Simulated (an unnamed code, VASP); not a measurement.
## Cross-check of HfS2 between VASP and the unnamed code

Wanted: the spread between two codes on one cell, functional and k mesh. The cell is taken from a series of runs on this material, whose earlier steps may have relaxed, scaled, displaced or heated it; both programs get it as it stands.

Program: the unnamed code. Level of theory: plane waves, with VASP 6.6.1 beside it; PBE. Results are calculated unless marked as measured.

## 1. Set-up

The cell holds 3 atoms: 1 Hf and 2 S. Cell: a = 3.652 Å, b = 3.597 Å, c = 29.504 Å, α = 90.0°, β = 90.0°, γ = 120.5°. Vacuum lies along c.

## 2. VASP: zone-centre phonons, PBE, pair 1

Second derivatives magnify differences that forces hide, and they need a tight electronic threshold.

Lines of VASP's logs that name or quote its potential files are left out.

INCAR reads:

```
SYSTEM = HfS2
PREC = Accurate
ENCUT = 500
EDIFF = 1E-08
NELM = 120
ISMEAR = 0
SIGMA = 0.01
LREAL = .FALSE.
ALGO = Normal
GGA = PE
NBANDS = 17
LASPH = .TRUE.
LORBIT = 11
LWAVE = .FALSE.
LCHARG = .FALSE.
ISIF = 2
IBRION = 8
GGA_COMPAT = .FALSE.
EFERMI = MIDGAP
NELMDL = -8
KPAR = 2
```

POSCAR reads:

```
HfS2
1.0
    3.6519282786      0.0000000000      0.0000000000
   -1.8259641393      3.0994094089      0.0000000000
    0.0000000000      0.0000000000     29.5040000000
Hf S
1 2
Direct
    0.0000000000      0.0000000000      0.3389370933
    0.3348953733      0.6697907466      0.3885168523
    0.6651046267      0.3302092534      0.2893573343
```

KPOINTS reads:

```
Automatic mesh
0
Gamma
9 9 1
0 0 0
```

Potentials, in the order of the species: Hf_pv and S (PBE family, release 64).

On the command line:

```bash
mpirun -np 2 vasp_std
```

Numbers of over 12 decimals in the logs are rounded to 6 here.

The program printed:

```text
[banner, memory and clock lines left out]
running    2 mpi-ranks, on    1 nodes
 distrk:  each k-point on    1 cores,    2 groups
 distr:  one band on    1 cores,    1 groups

 POSCAR found type information on POSCAR HfS
 POSCAR found :  2 types and       3 ions
 LDA part: xc-table for (Slater+PW92), standard interpolation
 POSCAR, INCAR and KPOINTS ok, starting setup
 FFT: planning ... GRIDC
 FFT: planning ... GRID_SOFT
 FFT: planning ... GRID
 WAVECAR not read
 entering main loop
       N       E                     dE             d eps       ncg     rms          rms(c)
DAV:   1     0.112890554652E+03    0.11289E+03   -0.89760E+03  1050   0.884E+02
DAV:   2    -0.915035180959E+01   -0.12204E+03   -0.11954E+03  1167   0.168E+02
DAV:   3    -0.245174623415E+02   -0.15367E+02   -0.15322E+02  1165   0.589E+01
DAV:   4    -0.247534275025E+02   -0.23597E+00   -0.23545E+00  1252   0.925E+00
DAV:   5    -0.247599172215E+02   -0.64897E-02   -0.64853E-02  1219   0.144E+00
DAV:   6    -0.247601940705E+02   -0.27685E-03   -0.27674E-03  1275   0.298E-01
DAV:   7    -0.247602088265E+02   -0.14756E-04   -0.14751E-04  1260   0.658E-02
DAV:   8    -0.247602096078E+02   -0.78122E-06   -0.78097E-06  1276   0.146E-02    0.492E+01
DAV:   9    -0.230243806128E+02    0.17358E+01   -0.50387E+00   994   0.106E+01    0.368E+01
DAV:  10    -0.230596441857E+02   -0.35264E-01   -0.25093E+00  1151   0.898E+00    0.900E+00
DAV:  11    -0.229150912084E+02    0.14455E+00   -0.60883E-01  1044   0.440E+00    0.264E+00
DAV:  12    -0.229133392246E+02    0.17520E-02   -0.51022E-02  1248   0.133E+00    0.639E-01
DAV:  13    -0.229130412751E+02    0.29795E-03   -0.45944E-03  1106   0.359E-01    0.328E-01
DAV:  14    -0.229127280505E+02    0.31322E-03   -0.51792E-04  1265   0.125E-01    0.179E-01
[...]
DAV:  23    -0.229132574745E+02   -0.37429E-05   -0.52138E-08  1057   0.704E-04    0.258E-04
DAV:  24    -0.229132634283E+02   -0.59538E-05   -0.20849E-07  1059   0.101E-03    0.950E-04
DAV:  25    -0.229132645047E+02   -0.10764E-05   -0.16104E-08  1074   0.296E-04    0.911E-04
DAV:  26    -0.229132652181E+02   -0.71339E-06   -0.49440E-09   996   0.196E-04    0.501E-04
DAV:  27    -0.229132655129E+02   -0.29479E-06   -0.15267E-09   986   0.139E-04    0.653E-05
DAV:  28    -0.229132655590E+02   -0.46095E-07    0.16295E-10   971   0.536E-05    0.132E-04
DAV:  29    -0.229132656030E+02   -0.44048E-07    0.69627E-11   844   0.445E-05    0.669E-05
DAV:  30    -0.229132656062E+02   -0.31764E-08    0.24201E-10   847   0.166E-05
   1 F= -.22913266E+02 E0= -.22913266E+02  d E =0.000000E+00
 Linear response reoptimize wavefunctions to high precision
DAV:   1    -0.229132656095E+02   -0.33529E-08    0.25020E-10   852   0.154E-05
DAV:   2    -0.229132656096E+02   -0.41837E-10    0.25053E-10   753   0.432E-06
 Linear response DOF=           6
 Linear response progress:
  Degree of freedom:   1/  6
       N       E                     dE             d eps       ncg     rms          rms(c)
RMM:   1    -0.222211954477E+00   -0.22221E+00    0.36798E+00   962   0.119E+01
RMM:   2    -0.224426694292E+00   -0.22147E-02   -0.37339E-02  1328   0.127E+00    0.497E-01
RMM:   3    -0.223855324691E+00    0.57137E-03   -0.16554E-03  1723   0.207E-01    0.212E-01
RMM:   4    -0.223421117032E+00    0.43421E-03   -0.16528E-04  1793   0.769E-02    0.134E-01
RMM:   5    -0.222987282031E+00    0.43384E-03   -0.49912E-05  1686   0.497E-02    0.940E-03
RMM:   6    -0.222966069640E+00    0.21212E-04   -0.37211E-06  1823   0.114E-02    0.618E-03
RMM:   7    -0.222971663398E+00   -0.55938E-05   -0.85430E-07  1794   0.519E-03    0.503E-03
RMM:   8    -0.222965690918E+00    0.59725E-05   -0.72361E-07  1813   0.204E-03    0.194E-03
RMM:   9    -0.222964858540E+00    0.83238E-06    0.21261E-06  1892   0.806E-04    0.885E-05
RMM:  10    -0.222964787816E+00    0.70725E-07    0.70909E-07  2027   0.266E-04    0.587E-05
RMM:  11    -0.222964866710E+00   -0.78895E-07    0.47895E-07  1983   0.123E-04    0.412E-05
RMM:  12    -0.222964847824E+00    0.18887E-07    0.25680E-07  1981   0.641E-05    0.130E-05
RMM:  13    -0.222964830508E+00    0.17316E-07    0.15794E-07  1888   0.385E-05    0.130E-05
RMM:  14    -0.222964820135E+00    0.10374E-07    0.77332E-08  1981   0.237E-05    0.496E-06
RMM:  15    -0.222964803922E+00    0.16213E-07    0.50093E-08  1913   0.177E-05    0.140E-06
RMM:  16    -0.222964801339E+00    0.25823E-08    0.25944E-08  1509   0.137E-05    0.272E-06
 first order change of Fermi-energy   0.92147E-03
 force on displaced ion       1 direction 1 :  -3.315   0.000   0.000
 Linear response progress:
  Degree of freedom:   2/  6
       N       E                     dE             d eps       ncg     rms          rms(c)
RMM:   1    -0.221406528851E+00   -0.22141E+00    0.36995E+00   943   0.119E+01
RMM:   2    -0.223696562056E+00   -0.22900E-02   -0.37236E-02  1320   0.128E+00    0.492E-01
RMM:   3    -0.223099075163E+00    0.59749E-03   -0.16061E-03  1683   0.209E-01    0.210E-01
RMM:   4    -0.222658569443E+00    0.44051E-03   -0.17145E-04  1827   0.787E-02    0.134E-01
RMM:   5    -0.222226254886E+00    0.43231E-03   -0.50238E-05  1710   0.497E-02    0.882E-03
RMM:   6    -0.222205894981E+00    0.20360E-04   -0.37292E-06  1830   0.120E-02    0.613E-03
RMM:   7    -0.222209519301E+00   -0.36243E-05   -0.47794E-07  1870   0.504E-03    0.506E-03
[...]
RMM:   9    -0.281166182933E+00   -0.72749E-06    0.22576E-07  1734   0.281E-03    0.118E-03
RMM:  10    -0.281167039477E+00   -0.85654E-06    0.27264E-06  1865   0.111E-03    0.629E-04
RMM:  11    -0.281166859741E+00    0.17974E-06    0.60729E-07  1741   0.101E-03    0.612E-04
RMM:  12    -0.281166508565E+00    0.35118E-06   -0.72966E-08  1734   0.727E-04    0.187E-04
RMM:  13    -0.281167016069E+00   -0.50750E-06   -0.96608E-07  1738   0.525E-04    0.164E-04
RMM:  14    -0.281167024716E+00   -0.86470E-08   -0.32830E-07  1867   0.166E-04    0.114E-04
RMM:  15    -0.281166999881E+00    0.24835E-07   -0.38284E-08  1753   0.219E-04    0.370E-05
RMM:  16    -0.281166988593E+00    0.11288E-07    0.44818E-09  1891   0.605E-05    0.341E-05
RMM:  17    -0.281166987348E+00    0.12458E-08    0.19607E-08  1748   0.131E-04    0.125E-05
 first order change of Fermi-energy   0.30515E-03
 force on displaced ion       1 direction 3 :  -0.000  -0.532 -17.694
 Linear response progress:
  Degree of freedom:   4/  6
       N       E                     dE             d eps       ncg     rms          rms(c)
RMM:   1    -0.102821632762E+00   -0.10282E+00    0.21685E-02  3472   0.192E+00
RMM:   2    -0.103110789945E+00   -0.28916E-03   -0.30796E-03  2383   0.337E-01    0.459E-01
RMM:   3    -0.103500386954E+00   -0.38960E-03   -0.45463E-04  2435   0.109E-01    0.274E-01
RMM:   4    -0.104231324169E+00   -0.73094E-03   -0.38969E-04  2391   0.970E-02    0.257E-02
RMM:   5    -0.104051095082E+00    0.18023E-03   -0.29386E-05  2482   0.271E-02    0.152E-02
RMM:   6    -0.104029551797E+00    0.21543E-04   -0.30991E-06  2575   0.872E-03    0.717E-03
RMM:   7    -0.104071327136E+00   -0.41775E-04   -0.12396E-06  2365   0.518E-03    0.258E-03
RMM:   8    -0.104063665379E+00    0.76618E-05   -0.48174E-08  2527   0.127E-03    0.182E-03
RMM:   9    -0.104062499392E+00    0.11660E-05    0.61236E-08  2597   0.363E-04    0.141E-03
RMM:  10    -0.104057600605E+00    0.48988E-05   -0.38452E-08  2273   0.858E-04    0.777E-04
RMM:  11    -0.104057022941E+00    0.57766E-06   -0.19077E-07  2579   0.216E-04    0.214E-04
RMM:  12    -0.104057172521E+00   -0.14958E-06   -0.45506E-08  2647   0.509E-05    0.152E-04
RMM:  13    -0.104057467815E+00   -0.29529E-06    0.81249E-09  2412   0.414E-05    0.249E-05
RMM:  14    -0.104057574901E+00   -0.10709E-06    0.77171E-08  2528   0.244E-05    0.143E-05
RMM:  15    -0.104057530366E+00    0.44534E-07    0.63552E-08  2570   0.106E-05    0.296E-06
RMM:  16    -0.104057537538E+00   -0.71719E-08    0.45663E-09  2305   0.600E-06    0.409E-07
 first order change of Fermi-energy  -0.38967E-03
 force on displaced ion       2 direction 1 :  -4.468   0.007  -0.002
 Linear response progress:
  Degree of freedom:   5/  6
       N       E                     dE             d eps       ncg     rms          rms(c)
RMM:   1    -0.102362376832E+00   -0.10236E+00    0.20634E-02  2102   0.192E+00
RMM:   2    -0.102638068486E+00   -0.27569E-03   -0.32639E-03  1452   0.345E-01    0.460E-01
RMM:   3    -0.103027070077E+00   -0.38900E-03   -0.43434E-04  1488   0.108E-01    0.275E-01
RMM:   4    -0.103754851846E+00   -0.72778E-03   -0.37103E-04  1442   0.957E-02    0.254E-02
RMM:   5    -0.103580451031E+00    0.17440E-03   -0.28392E-05  1515   0.265E-02    0.153E-02
RMM:   6    -0.103558221889E+00    0.22229E-04   -0.32514E-06  1579   0.871E-03    0.713E-03
RMM:   7    -0.103598893766E+00   -0.40672E-04   -0.10679E-06  1421   0.499E-03    0.260E-03
RMM:   8    -0.103592258376E+00    0.66354E-05   -0.49282E-08  1567   0.120E-03    0.182E-03
RMM:   9    -0.103590871711E+00    0.13867E-05   -0.22068E-08  1582   0.378E-04    0.137E-03
RMM:  10    -0.103586897484E+00    0.39742E-05   -0.37390E-08  1403   0.749E-04    0.662E-04
RMM:  11    -0.103586413794E+00    0.48369E-06   -0.72122E-08  1540   0.197E-04    0.174E-04
RMM:  12    -0.103586514595E+00   -0.10080E-06   -0.36407E-08  1605   0.597E-05    0.135E-04
RMM:  13    -0.103586650693E+00   -0.13610E-06   -0.78172E-09  1530   0.338E-05    0.853E-05
RMM:  14    -0.103586965415E+00   -0.31472E-06    0.47205E-08  1511   0.573E-05    0.240E-05
RMM:  15    -0.103586949128E+00    0.16286E-07    0.12177E-07  1554   0.239E-05    0.240E-05
RMM:  16    -0.103586847289E+00    0.10184E-06    0.15488E-08  1514   0.265E-05    0.836E-06
RMM:  17    -0.103586846955E+00    0.33357E-09   -0.76243E-09  1582   0.216E-05    0.630E-06
 first order change of Fermi-energy  -0.10048E+00
 force on displaced ion       2 direction 2 :  -0.000  -4.599  -0.246
 Linear response progress:
  Degree of freedom:   6/  6
       N       E                     dE             d eps       ncg     rms          rms(c)
RMM:   1    -0.145497025056E+00   -0.14550E+00    0.14052E-02  2106   0.190E+00
RMM:   2    -0.143536633826E+00    0.19604E-02   -0.32441E-03  1444   0.342E-01    0.574E-01
RMM:   3    -0.143538585792E+00   -0.19520E-05   -0.56638E-04  1499   0.106E-01    0.311E-01
RMM:   4    -0.143699072986E+00   -0.16049E-03   -0.16282E-04  1538   0.532E-02    0.549E-02
RMM:   5    -0.143664756345E+00    0.34317E-04   -0.89353E-06  1584   0.151E-02    0.159E-02
RMM:   6    -0.143601394987E+00    0.63361E-04   -0.37056E-06  1411   0.837E-03    0.362E-03
RMM:   7    -0.143616351191E+00   -0.14956E-04   -0.39657E-07  1470   0.261E-03    0.262E-03
RMM:   8    -0.143622565591E+00   -0.62144E-05   -0.46595E-07  1528   0.199E-03    0.988E-04
RMM:   9    -0.143617175102E+00    0.53905E-05   -0.18032E-08  1435   0.816E-04    0.890E-04
RMM:  10    -0.143614852513E+00    0.23226E-05   -0.72203E-08  1574   0.690E-04    0.264E-04
RMM:  11    -0.143615661802E+00   -0.80929E-06   -0.31004E-08  1519   0.221E-04    0.183E-04
RMM:  12    -0.143614979272E+00    0.68253E-06   -0.71976E-08  1632   0.434E-04    0.188E-04
RMM:  13    -0.143614664803E+00    0.31447E-06    0.10884E-07  1518   0.932E-05    0.124E-04
RMM:  14    -0.143614468298E+00    0.19651E-06   -0.45149E-08  1634   0.111E-04    0.425E-05
RMM:  15    -0.143614398538E+00    0.69760E-07   -0.31994E-09  1647   0.707E-05    0.495E-05
RMM:  16    -0.143614455649E+00   -0.57110E-07   -0.31915E-08  1647   0.555E-05    0.933E-06
RMM:  17    -0.143614481225E+00   -0.25576E-07    0.10542E-08  1620   0.269E-05    0.118E-05
RMM:  18    -0.143614451156E+00    0.30069E-07   -0.13786E-09  1578   0.330E-05    0.335E-06
RMM:  19    -0.143614447137E+00    0.40192E-08   -0.98734E-09  1453   0.144E-05    0.182E-06
 first order change of Fermi-energy  -0.33596E+00
 force on displaced ion       2 direction 3 :   0.000  -0.234 -10.452
 Linear response finished
```

From OUTCAR (step 2):

```text
ion  position               nearest neighbor table
   1  0.000  0.000  0.339-   3 2.54   2 2.54   3 2.55   3 2.55   2 2.55   2 2.55
   2  0.335  0.670  0.389-   1 2.54   1 2.55   1 2.55
   3  0.665  0.330  0.289-   1 2.54   1 2.55   1 2.55

  LATTYP: Found a base centered orthorhombic cell.
 ALAT       =     3.6519282786
 B/A-ratio  =     1.6974097915
 C/A-ratio  =     8.0790195615

 Subroutine GETGRP returns: Found  4 space group operations
 (whereof  2 operations were pure point group operations)

The static configuration has the point symmetry C_1h.
 The point group associated with its full space group is C_2h.

 Found     25 irreducible k-points:

   k-points           NKPTS =     25   k-points in BZ     NKDIM =     25   number of bands    NBANDS=     17

   dimension x,y,z NGX =    28 NGY =   28 NGZ =  216
   dimension x,y,z NGXF=    56 NGYF=   56 NGZF=  432

   ENCUT  =  500.0 eV  36.75 Ry    6.06 a.u.   6.66  6.56 53.79*2*pi/ulx,y,z

   NELECT =      22.0000    total number of electrons

 k-points in reciprocal lattice and weights: Automatic mesh
   0.00000000  0.00000000  0.00000000       0.012
   0.11111111  0.00000000  0.00000000       0.049
   0.22222222 -0.00000000  0.00000000       0.049
   0.33333333  0.00000000  0.00000000       0.049
   0.44444444 -0.00000000  0.00000000       0.049
   0.00000000  0.11111111  0.00000000       0.025
   0.11111111  0.11111111  0.00000000       0.049
   0.22222222  0.11111111  0.00000000       0.049
   0.33333333  0.11111111  0.00000000       0.049
[...]
0.00000000  0.44444444  0.00000000       0.025
   0.11111111  0.44444444  0.00000000       0.025

 average (electrostatic) potential at core
       1 -46.8916       2 -94.8036       3 -94.8036

  Total       -0.0355894      0.9151937     -0.2188632      0.0000000     -0.0042356      0.0000000
  in kB       -0.1707455      4.3907784     -1.0500287      0.0000000     -0.0203207      0.0000000
  external PRESSURE =       1.0566681 kB  Pullay stress =       0.0000000 kB

  energy-cutoff  :      500.00
  volume of cell :      333.95
      direct lattice vectors                 reciprocal lattice vectors
     3.651928279  0.000000000  0.000000000     0.273827941  0.161321056  0.000000000
    -1.825964139  3.099409409  0.000000000     0.000000000  0.322642113  0.000000000
     0.000000000  0.000000000 29.504000000     0.000000000  0.000000000  0.033893709

 POSITION                                       TOTAL-FORCE (eV/Angst)
 -----------------------------------------------------------------------------------
      0.00000      0.00000     10.00000         0.000000      0.000000      0.000000
      0.00000      2.07596     11.46280         0.000000     -0.001547     -0.067413
      1.82596      1.02345      8.53720        -0.000000      0.001547      0.067413
 -----------------------------------------------------------------------------------
    total drift:                                0.000000      0.000000      0.000019

 Eigenvectors and eigenvalues of the dynamical matrix
 ----------------------------------------------------

   1 f  =    9.588449 THz    60.246004 2PiTHz  319.836243 cm-1    39.654622 meV
             X         Y         Z           dx          dy          dz
      0.000000  0.000000 10.000000    -0.000000    0.000000    0.000000
      0.000000  2.075956 11.462801     0.000000   -0.031084   -0.706423
      1.825964  1.023454  8.537199    -0.000000    0.031084    0.706423

   2 f  =    9.580493 THz    60.196013 2PiTHz  319.570848 cm-1    39.621718 meV
             X         Y         Z           dx          dy          dz
      0.000000  0.000000 10.000000    -0.000000    0.019438    0.513699
      0.000000  2.075956 11.462801     0.000000   -0.023454   -0.606068
      1.825964  1.023454  8.537199    -0.000000   -0.023454   -0.606068

   3 f  =    7.513958 THz    47.211590 2PiTHz  250.638657 cm-1    31.075219 meV
             X         Y         Z           dx          dy          dz
      0.000000  0.000000 10.000000     0.000000    0.000000    0.000000
      0.000000  2.075956 11.462801     0.000000    0.706423   -0.031084
      1.825964  1.023454  8.537199    -0.000000   -0.706423    0.031084

   4 f  =    7.444869 THz    46.777493 2PiTHz  248.334105 cm-1    30.789491 meV
             X         Y         Z           dx          dy          dz
      0.000000  0.000000 10.000000     0.000000    0.000000   -0.000000
      0.000000  2.075956 11.462801     0.707107   -0.000000    0.000000
      1.825964  1.023454  8.537199    -0.707107    0.000000   -0.000000

   5 f  =    4.279704 THz    26.890173 2PiTHz  142.755557 cm-1    17.699425 meV
             X         Y         Z           dx          dy          dz
      0.000000  0.000000 10.000000     0.000000    0.512624   -0.020000
      0.000000  2.075956 11.462801    -0.000000   -0.606522    0.023216
      1.825964  1.023454  8.537199    -0.000000   -0.606522    0.023216

   6 f  =    4.149145 THz    26.069846 2PiTHz  138.400577 cm-1    17.159477 meV
             X         Y         Z           dx          dy          dz
      0.000000  0.000000 10.000000    -0.513456    0.000000    0.000000
      0.000000  2.075956 11.462801     0.606780   -0.000000    0.000000
      1.825964  1.023454  8.537199     0.606780   -0.000000    0.000000

   7 f/i=    0.000162 THz     0.001017 2PiTHz    0.005399 cm-1     0.000669 meV
             X         Y         Z           dx          dy          dz
      0.000000  0.000000 10.000000     0.000000   -0.162273    0.842213
      0.000000  2.075956 11.462801     0.000000   -0.068796    0.356987
      1.825964  1.023454  8.537199     0.000000   -0.068796    0.356987

   8 f/i=    0.003255 THz     0.020452 2PiTHz    0.108575 cm-1     0.013462 meV
             X         Y         Z           dx          dy          dz
      0.000000  0.000000 10.000000     0.858116    0.000000   -0.000000
      0.000000  2.075956 11.462801     0.363068    0.000000   -0.000000
      1.825964  1.023454  8.537199     0.363068    0.000000   -0.000000

   9 f/i=    0.006818 THz     0.042838 2PiTHz    0.227421 cm-1     0.028197 meV
             X         Y         Z           dx          dy          dz
      0.000000  0.000000 10.000000    -0.000000    0.842915    0.162455
      0.000000  2.075956 11.462801    -0.000000    0.356157    0.068582
      1.825964  1.023454  8.537199    -0.000000    0.356157    0.068582

 ELASTIC MODULI CONTR FROM IONIC RELAXATION (kBar)
 Direction    XX          YY          ZZ          XY          YZ          ZX
 --------------------------------------------------------------------------------
 XX         -89.0868    -58.2199   -135.8313      0.0000     47.0178     -0.0000
 YY         -58.2199    -93.6436   -136.9877     -0.0000    -56.8436      0.0000
 ZZ        -135.8313   -136.9877   -248.9246      0.0000     -4.2636     -0.0000
 XY           0.0000     -0.0000      0.0000    -15.1142     -0.0000     45.4290
 YZ          47.0178    -56.8436     -4.2636     -0.0000   -162.7501      0.0000
 ZX          -0.0000      0.0000     -0.0000     45.4290      0.0000   -136.5465
 --------------------------------------------------------------------------------
```

Harder data sets than Hf_pv exist (the GW ones), and pressures, volumes and forces can shift noticeably with them.

[end of part 1 of 2]

[Lines on the potential files, build, host, timing and source positions are cut from VASP's logs without a mark.]

[Logs are printed without paths, hosts, clocks, repeated set-up lines and the standing remarks that a program may print on its own settings, such as how far it seeks lower states.]

[Hosts, paths, dates, database ids (printed as entryN), source tags and the programs' standing remarks are cut or masked in the printed files.]

[VASP runs that did not converge can be left out without a line of their own.]
